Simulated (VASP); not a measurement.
```
CaTe
1.0
    0.00000     3.14992     3.14992
    3.14992     0.00000     3.14992
    3.14992     3.14992     0.00000
Ca Te
1 1
Direct
  0.00000   0.00000   0.00000
  0.50000   0.50000   0.50000
```

Calculation: PBEsol GGA, VASP's PBE PAW potentials (set 64) (plane waves; VASP). Numerical set-up: 520 eV cut-off, Gaussian smearing of 0.050 eV, potentials Ca_sv Te.

Unless said otherwise, spin-orbit coupling is left out, though it shifts the bands of the heavy elements here.

Give the energies of bands 6 to 11 at the high-symmetry points, in eV from the valence-band maximum.

| band | Γ | X | U | L | W |
|---|---|---|---|---|---|
| 6 | 0.00 | -2.87 | -2.58 | -3.57 | -2.29 |
| 7 | 0.00 | -1.14 | -2.33 | -1.25 | -2.29 |
| 8 | 0.00 | -1.14 | -1.26 | -1.25 | -1.89 |
| 9 | 2.88 | 1.35 | 2.47 | 3.59 | 3.62 |
| 10 | 2.88 | 3.43 | 4.36 | 4.47 | 3.62 |
| 11 | 2.88 | 4.08 | 4.69 | 4.49 | 3.88 |

The gap is indirect, 1.35 eV, from the valence maximum at Γ to the conduction minimum at X.

The compound is CaTe in the rock salt structure. It was relaxed first.
